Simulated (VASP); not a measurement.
# Zn2SeS (P3m1) in VASP: settings compared

Aim: see how the results for Zn2SeS move with the level of theory and the settings. Levels: PBE, r2SCAN. Tasks: single point.

All numbers are computed with VASP 6.6.1; they aren't measurements. Logs are shortened: lines on timing, memory, paths and dates and some standing lists are left out, and cuts for length are marked.

### Step 1. The cell of the first run

It takes space group P3m1 (No. 156, trigonal). Conventional cell: a = 4.016 Å, b = 4.016 Å, c = 6.306 Å, α = 90.00°, β = 90.00°, γ = 120.00°. S (site symmetry 3m) has 4 Zn at 2.34 to 2.41 Å within 3.1 Å. Se (site symmetry 3m) has 4 Zn at 2.46 to 2.47 Å within 3.2 Å. Zn (site symmetry 3m) has 1 S at 2.34 Å and 3 Se at 2.46 Å within 3.1 Å. Within 3.2 Å of Zn (site symmetry 3m) lie 3 S at 2.41 Å and 1 Se at 2.47 Å.

### Step 2. Single point, PBE (epitaxial xy strain +2.9%)

INCAR reads:

```
PREC = Accurate
ENCUT = 520
EDIFF = 1E-6
ISMEAR = -1
SIGMA = 0.02
LREAL = False
LASPH = True
NELM = 100
ALGO = Normal
ISIF = 2
LWAVE = False
LCHARG = False
GGA = PE
NBANDS = 26
```

KPOINTS reads:

```
Automatic mesh
0
Gamma
  12 12 4
```

POSCAR reads:

```
Zn2SeS
1.0
    4.0158140526      0.0000000000      0.0000000000
   -2.0079070263      3.4777969864      0.0000000000
    0.0000000000      0.0000000000      6.3062170966
S Se Zn
1 1 2
Direct
    0.6666666667      0.3333333333      0.0042070300
    0.3333333333      0.6666666667      0.5019318369
    0.6666666667      0.3333333333      0.6328162194
    0.3333333333      0.6666666667      0.1110449136
```

Potentials or basis: VASP PAW PBE potentials, release 64 (S, Se, Zn).

Run with:

```
$ cat potpaw_PBE.64/S/POTCAR potpaw_PBE.64/Se/POTCAR potpaw_PBE.64/Zn/POTCAR > POTCAR
$ mpirun -np 1 vasp_std > vasp.out
```

OUTCAR:

```text
PREC = Accurate
   ENCUT = 520
   EDIFF = 1E-6
   ISMEAR = -1
   LREAL = False
   LASPH = True
   NELM = 100
   ISIF = 2
   GGA = PE

 ion  position               nearest neighbor table
   1  0.667  0.333  0.004-   3 2.34   4 2.41   4 2.41   4 2.41
   2  0.333  0.667  0.502-   3 2.46   3 2.46   3 2.46   4 2.47
   3  0.667  0.333  0.633-   1 2.34   2 2.46   2 2.46   2 2.46
   4  0.333  0.667  0.111-   1 2.41   1 2.41   1 2.41   2 2.47

  LATTYP: Found a hexagonal cell.
 ALAT       =     4.0158140526
 C/A-ratio  =     1.5703458910

  Lattice vectors:

 A1 = (   4.0158140526,   0.0000000000,   0.0000000000)
 A2 = (  -2.0079070263,   3.4777969864,   0.0000000000)
 A3 = (   0.0000000000,   0.0000000000,   6.3062170966)

Analysis of symmetry for initial positions (statically):
=====================================================================
 Subroutine PRICEL returns:
 Original cell was already a primitive cell.

 Routine SETGRP: Setting up the symmetry group for a
 hexagonal supercell.

 Subroutine GETGRP returns: Found  6 space group operations
 (whereof  6 operations were pure point group operations)
 out of a pool of 24 trial point group operations.

The static configuration has the point symmetry C_3v.

Analysis of symmetry for dynamics (positions and initial velocities):
=====================================================================
 Subroutine PRICEL returns:
 Original cell was already a primitive cell.

 Routine SETGRP: Setting up the symmetry group for a
 hexagonal supercell.

 Subroutine GETGRP returns: Found  6 space group operations
 (whereof  6 operations were pure point group operations)
 out of a pool of 24 trial point group operations.

The dynamic configuration has the point symmetry C_3v.

 Subroutine INISYM returns: Found  6 space group operations
 (whereof  6 operations are pure point group operations),
 and found     1 'primitive' translations

----------------------------------------------------------------------------------------

                                     Primitive cell

  volume of cell :      88.0738

  direct lattice vectors                    reciprocal lattice vectors
     4.015814053  0.000000000  0.000000000     0.249015514  0.143769174  0.000000000
    -2.007907026  3.477796986  0.000000000     0.000000000  0.287538348  0.000000000
     0.000000000  0.000000000  6.306217097     0.000000000  0.000000000  0.158573672

  length of vectors
     4.015814053  4.015814053  6.306217097     0.287538348  0.287538348  0.158573672

  position of ions in fractional coordinates (direct lattice)
     0.666666667  0.333333333  0.004207030
     0.333333333  0.666666667  0.501931837
     0.666666667  0.333333333  0.632816219
     0.333333333  0.666666667  0.111044914

  ion indices of the primitive-cell ions
   primitive index   ion index
                 1           1
                 2           2
                 3           3
                 4           4

----------------------------------------------------------------------------------------

 KPOINTS: Automatic mesh

Automatic generation of k-mesh.
 Grid dimensions read from file:
 generate k-points for:   12   12    4

 Generating k-lattice:

  Cartesian coordinates                     Fractional coordinates (reciprocal lattice)
     0.020751293  0.011980764  0.000000000     0.083333333  0.000000000  0.000000000
     0.000000000  0.023961529  0.000000000     0.000000000  0.083333333  0.000000000
     0.000000000  0.000000000  0.039643418     0.000000000  0.000000000  0.250000000

  Length of vectors
     0.023961529  0.023961529  0.039643418

  Shift w.r.t. Gamma in fractional coordinates (k-lattice)
     0.000000000  0.000000000  0.000000000

 Subroutine IBZKPT returns following result:
 ===========================================

 Found     69 irreducible k-points:

 Following reciprocal coordinates:
            Coordinates               Weight
  0.000000  0.000000  0.000000      1.000000
  0.083333 -0.000000  0.000000      6.000000
  0.166667 -0.000000  0.000000      6.000000
  0.250000 -0.000000  0.000000      6.000000
  0.333333  0.000000  0.000000      6.000000
  0.416667 -0.000000  0.000000      6.000000
[... 16 lines left out ...]
  0.166667 -0.000000  0.250000      6.000000
  0.000000  0.166667  0.250000      6.000000
 [... further k-points ...]
   k-points           NKPTS =     69   k-points in BZ     NKDIM =     69   number of bands    NBANDS=     26
   number of dos      NEDOS =    301   number of ions     NIONS =      4
   total plane-waves  NPLWV =  43200
   dimension x,y,z NGX =    30 NGY =   30 NGZ =   48
   dimension x,y,z NGXF=    60 NGYF=   60 NGZF=   96
   ions per type =               1   1   2
   NGX,Y,Z   is equivalent  to a cutoff of  12.42, 12.42, 12.65 a.u.
   NGXF,Y,Z  is equivalent  to a cutoff of  24.84, 24.84, 25.31 a.u.
 SYSTEM =  unknown system
   PREC   = accura    normal or accurate (medium, high low for compatibility)
   ISTART =      0    job   : 0-new  1-cont  2-samecut
   ICHARG =      2    charge: 1-file 2-atom 10-const
   ISPIN  =      1    spin polarized calculation?
   LNONCOLLINEAR =      F non collinear calculations
   LSORBIT =      F    spin-orbit coupling
   LASPH  =      T    aspherical Exc in radial PAW
   ENCUT  =  520.0 eV  38.22 Ry    6.18 a.u.   7.47  7.47 11.73*2*pi/ulx,y,z
   NELM   =    100;   NELMIN=  2; NELMDL= -5     # of ELM steps
   EDIFF  = 0.1E-05   stopping-criterion for ELM
   LREAL  =      F    real-space projection
   EDIFFG = 0.1E-04   stopping-criterion for IOM
   NSW    =      0    number of steps for IOM
   IBRION =     -1    ionic relax: 0-MD 1-quasi-New 2-CG
   NFREE  =      0    steps in history (QN), initial steepest desc. (CG)
   ISIF   =      2    stress and relaxation
   ISYM   =      2    0-nonsym 1-usesym 2-fastsym
   POTIM  = 0.5000    time-step for ionic-motion
   TEBEG  =    0.0;   TEEND  =   0.0 temperature during run
   PSTRESS=    0.0 pullay stress
   NELECT =      36.0000    total number of electrons
   NUPDOWN=      -1.0000    fix difference up-down
   EMIN   =  10.00;   EMAX   =-10.00  energy-range for DOS
   EFERMI =   0.00;   METHOD = LEGACY
   ISMEAR =    -1;   SIGMA  =   0.02  broadening in eV -4-tet -1-fermi 0-gaus
   EFERMI_NEDOS =   21; number of points for ismear=-14 and -15
   IALGO  =     38    algorithm
   IMIX   =      4    mixing-type and parameters
     AMIX     =   0.40;   BMIX     =  1.00
     AMIX_MAG =   1.60;   BMIX_MAG =  1.00
  volume/ion in A,a.u.               =      22.02       148.59
  Fermi-wavevector in a.u.,A,eV,Ry     =   1.214955  2.295931 20.083763  1.476115
  Thomas-Fermi vector in A             =   2.350358
   LORBIT       =      0    0 simple, 1 ext, 2 COOP (PROOUT), +10 PAW based schemes
   GGA     = PE    functional components
[... 5 lines left out ...]
 non-spin polarized calculation
  energy-cutoff  :      520.00
  volume of cell :       88.07
 maximum number of plane-waves:      2400
 NGX is ok and might be reduce to    30
   NGX = 15   NGY = 15   NGZ = 23

 number of electron      36.0000019 magnetization

 Free energy of the ion-electron system (eV)
  ---------------------------------------------------
  ext. energy  EPLUGINS =         0.00000000
  ---------------------------------------------------
  free energy    TOTEN  =       -12.78957075 eV

  energy without entropy =      -12.78957075  energy(sigma->0) =      -12.78957075

 E-fermi :   2.0505     XC(G=0):  -9.2932

 val. band max:        1.6013863778   @ k =   0.0000   0.0000   0.0000
 cond. band min:       3.0658519641   @ k =   0.0000   0.0000   0.0000
 fundamental gap:      1.4644655863
 Fermi energy:         2.0504615535

 k-point     1 :       0.0000    0.0000    0.0000
  band No.  band energies     occupation
      1     -11.4379      2.00000
      2     -10.5632      2.00000
      3      -4.8131      2.00000
      4      -4.8131      2.00000
      5      -4.7721      2.00000
      6      -4.6609      2.00000
[... 18 lines left out ...]
     25       8.8289      0.00000
     26      10.8249      0.00000

 k-point     2 :       0.0833   -0.0000    0.0000
  band No.  band energies     occupation
      1     -11.3986      2.00000
      2     -10.5441      2.00000
      3      -4.8137      2.00000
      4      -4.8038      2.00000
      5      -4.7630      2.00000
      6      -4.6582      2.00000
[... 18 lines left out ...]
     25       9.0299      0.00000
     26      10.4159      0.00000

 k-point     3 :       0.1667   -0.0000    0.0000
  band No.  band energies     occupation
      1     -11.2862      2.00000
      2     -10.4932      2.00000
      3      -4.8103      2.00000
      4      -4.7789      2.00000
      5      -4.7402      2.00000
      6      -4.6480      2.00000
[... 18 lines left out ...]
     25       9.5733      0.00000
     26       9.6470      0.00000

 k-point     4 :       0.2500   -0.0000    0.0000
  band No.  band energies     occupation
      1     -11.1179      2.00000
      2     -10.4290      2.00000
      3      -4.7971      2.00000
      4      -4.7474      2.00000
      5      -4.7086      2.00000
      6      -4.6251      2.00000
[... 18 lines left out ...]
     25       9.6871      0.00000
     26      10.3296      0.00000
[... 496 lines left out ...]
      1     -11.2887      2.00000
      2     -10.6861      2.00000
      3      -4.8137      2.00000
      4      -4.8033      2.00000
      5      -4.7694      2.00000
      6      -4.6699      2.00000
[... 18 lines left out ...]
     25       8.6841      0.00000
     26       9.9239      0.00000

 k-point    23 :       0.1667   -0.0000    0.2500
  band No.  band energies     occupation
      1     -11.1823      2.00000
      2     -10.6225      2.00000
      3      -4.8084      2.00000
      4      -4.7753      2.00000
      5      -4.7567      2.00000
      6      -4.6543      2.00000
[... 18 lines left out ...]
     25       9.1553      0.00000
     26       9.8026      0.00000

 k-point    24 :       0.0000    0.1667    0.2500
  band No.  band energies     occupation
      1     -11.1823      2.00000
      2     -10.6225      2.00000
      3      -4.8131      2.00000
      4      -4.7774      2.00000
      5      -4.7450      2.00000
      6      -4.6640      2.00000
[... 18 lines left out ...]
     25       9.2487      0.00000
     26       9.8464      0.00000

 [... further k-points ...]

------------------------ aborting loop because EDIFF is reached ----------------------------------------

  FORCE on cell =-STRESS in cart. coord.  units (eV):
  Direction    XX          YY          ZZ          XY          YZ          ZX
  --------------------------------------------------------------------------------------
  -------------------------------------------------------------------------------------
  Total       -0.7958970     -0.7958970      1.2439541      0.0000000     -0.0000000      0.0000000
  in kB      -14.4784043    -14.4784043     22.6291476      0.0000000     -0.0000000      0.0000000
  external PRESSURE =      -2.1092203 kB  Pullay stress =       0.0000000 kB

 VOLUME and BASIS-vectors are now :
 -----------------------------------------------------------------------------
  energy-cutoff  :      520.00
  volume of cell :       88.07
      direct lattice vectors                 reciprocal lattice vectors
     4.015814053  0.000000000  0.000000000     0.249015514  0.143769174  0.000000000
    -2.007907026  3.477796986  0.000000000     0.000000000  0.287538348  0.000000000
     0.000000000  0.000000000  6.306217097     0.000000000  0.000000000  0.158573672

 POSITION                                       TOTAL-FORCE (eV/Angst)
 -----------------------------------------------------------------------------------
      2.00791      1.15927      0.02653        -0.000000      0.000000      0.036543
     -0.00000      2.31853      3.16529         0.000000      0.000000     -0.006225
      2.00791      1.15927      3.99068        -0.000000      0.000000      0.005900
     -0.00000      2.31853      0.70027        -0.000000     -0.000000     -0.036217
 -----------------------------------------------------------------------------------
    total drift:                                0.000001     -0.000000     -0.001369

  FREE ENERGIE OF THE ION-ELECTRON SYSTEM (eV)
  ---------------------------------------------------
  free  energy   TOTEN  =       -12.7895707541 eV

  energy  without entropy=      -12.7895707541  energy(sigma->0) =      -12.78957075
```

Wall time 4.8 min (1 thread of Intel Xeon Platinum 8375C at 2.90GHz (Ice Lake), shared host); peak memory 0.29 GiB.

What came out:

- Free energy: -12.7896 eV
- Pressure: -0.2 GPa
- Largest force: 0.037 eV/Å
- Band gap on the k mesh: 1.46 eV, direct

Forces on the atoms (eV/Å):
```
S    0.000  0.000  0.037
Se   0.000  0.000 -0.006
Zn   0.000  0.000  0.006
Zn   0.000  0.000 -0.036
```

Caveat: the cell differs from its parent crystal (epitaxial xy strain +2.9%).

### Step 3. Single point, r2SCAN (epitaxial xy strain +2.9%)

POSCAR is that of step 2.

INCAR.step1 reads:

```
  PREC = Accurate
  ENCUT = 520
  ISMEAR = 0
  SIGMA = 0.01
  LREAL = False
  LASPH = True
  NELM = 100
  NBANDS = 26
  GGA = PE
  ALGO = Normal
  EDIFF = 1E-4
  LWAVE = True
  LCHARG = False
```

INCAR.step2 reads:

```
  PREC = Accurate
  ENCUT = 520
  EDIFF = 1E-6
  ISMEAR = 0
  SIGMA = 0.01
  LREAL = False
  LASPH = True
  NELM = 100
  ALGO = Normal
  ISIF = 2
  LWAVE = False
  LCHARG = False
  METAGGA = R2SCAN
  LMIXTAU = True
  NBANDS = 26
  ISTART = 1
```

KPOINTS reads:

```
regular mesh
0
Gamma
  12 12 4
```

Potentials or basis: VASP PAW PBE potentials, release 64 (S, Se, Zn).

Run with:

```
$ cat potpaw_PBE.64/S/POTCAR potpaw_PBE.64/Se/POTCAR potpaw_PBE.64/Zn/POTCAR > POTCAR
$ cp INCAR.step1 INCAR
$ mpirun -np 1 vasp_std > vasp.out
$ cp INCAR.step2 INCAR
$ mpirun -np 1 vasp_std > vasp.out
```

OUTCAR:

```text
PREC = Accurate
   ENCUT = 520
   EDIFF = 1E-6
   ISMEAR = 0
   LREAL = False
   LASPH = True
   NELM = 100
   ISIF = 2
   METAGGA = R2SCAN
   ISTART = 1

 ion  position               nearest neighbor table
   1  0.667  0.333  0.004-   3 2.34   4 2.41   4 2.41   4 2.41
   2  0.333  0.667  0.502-   3 2.46   3 2.46   3 2.46   4 2.47
   3  0.667  0.333  0.633-   1 2.34   2 2.46   2 2.46   2 2.46
   4  0.333  0.667  0.111-   1 2.41   1 2.41   1 2.41   2 2.47

  LATTYP: Found a hexagonal cell.
 ALAT       =     4.0158140526
 C/A-ratio  =     1.5703458910

  Lattice vectors:

 A1 = (   4.0158140526,   0.0000000000,   0.0000000000)
 A2 = (  -2.0079070263,   3.4777969864,   0.0000000000)
 A3 = (   0.0000000000,   0.0000000000,   6.3062170966)

Analysis of symmetry for initial positions (statically):
=====================================================================
 Subroutine PRICEL returns:
 Original cell was already a primitive cell.

 Routine SETGRP: Setting up the symmetry group for a
 hexagonal supercell.

 Subroutine GETGRP returns: Found  6 space group operations
[... 168 lines left out ...]
  energy without entropy =      -43.65078556  energy(sigma->0) =      -43.65078556

 E-fermi :   1.4086     XC(G=0):  -9.9043

 val. band max:        1.3036585140   @ k =   0.0000   0.0000   0.0000
 cond. band min:       3.3182931330   @ k =   0.0000   0.0000   0.0000
 fundamental gap:      2.0146346190
 Fermi energy:         1.4086312252

 k-point     1 :       0.0000    0.0000    0.0000
  band No.  band energies     occupation
      1     -12.2200      2.00000
      2     -11.3230      2.00000
      3      -5.2712      2.00000
      4      -5.2712      2.00000
      5      -5.2262      2.00000
      6      -5.1003      2.00000
[... 685 lines left out ...]
     25       9.5073      0.00000
     26      10.1166      0.00000

 [... further k-points ...]

------------------------ aborting loop because EDIFF is reached ----------------------------------------

  FORCE on cell =-STRESS in cart. coord.  units (eV):
  Direction    XX          YY          ZZ          XY          YZ          ZX
  --------------------------------------------------------------------------------------
  -------------------------------------------------------------------------------------
  Total       -2.0441000     -2.0441000      0.0672754      0.0000000      0.0000000      0.0000000
  in kB      -37.1848451    -37.1848451      1.2238264      0.0000000      0.0000000      0.0000000
  external PRESSURE =     -24.3819546 kB  Pullay stress =       0.0000000 kB

 VOLUME and BASIS-vectors are now :
 -----------------------------------------------------------------------------
  energy-cutoff  :      520.00
  volume of cell :       88.07
      direct lattice vectors                 reciprocal lattice vectors
     4.015814053  0.000000000  0.000000000     0.249015514  0.143769174  0.000000000
    -2.007907026  3.477796986  0.000000000     0.000000000  0.287538348  0.000000000
     0.000000000  0.000000000  6.306217097     0.000000000  0.000000000  0.158573672

 POSITION                                       TOTAL-FORCE (eV/Angst)
 -----------------------------------------------------------------------------------
      2.00791      1.15927      0.02653         0.000000     -0.000000      0.007142
     -0.00000      2.31853      3.16529         0.000000     -0.000000      0.007411
      2.00791      1.15927      3.99068        -0.000000     -0.000000     -0.005218
     -0.00000      2.31853      0.70027        -0.000000      0.000000     -0.009336
 -----------------------------------------------------------------------------------
    total drift:                                0.000001     -0.000000     -0.025768

  FREE ENERGIE OF THE ION-ELECTRON SYSTEM (eV)
  ---------------------------------------------------
  free  energy   TOTEN  =       -43.6507855643 eV

  energy  without entropy=      -43.6507855643  energy(sigma->0) =      -43.65078556
```

It took 9.4 min on 1 thread of Intel Xeon Platinum 8375C at 2.90GHz (Ice Lake), shared host; peak memory 0.32 GiB.

Results:

```
Free energy            : -43.6508 eV
Pressure               : -2.4 GPa
Largest force          : 0.009 eV/Å
Band gap on the k mesh : 2.01 eV, direct
```

Forces on the atoms (eV/Å):
```
S    0.000  0.000  0.007
Se   0.000  0.000  0.007
Zn   0.000  0.000 -0.005
Zn   0.000  0.000 -0.009
```

Caveat: the cell differs from its parent crystal (epitaxial xy strain +2.9%); the PAW data sets were made with another functional, which shifts forces and pressure a little.
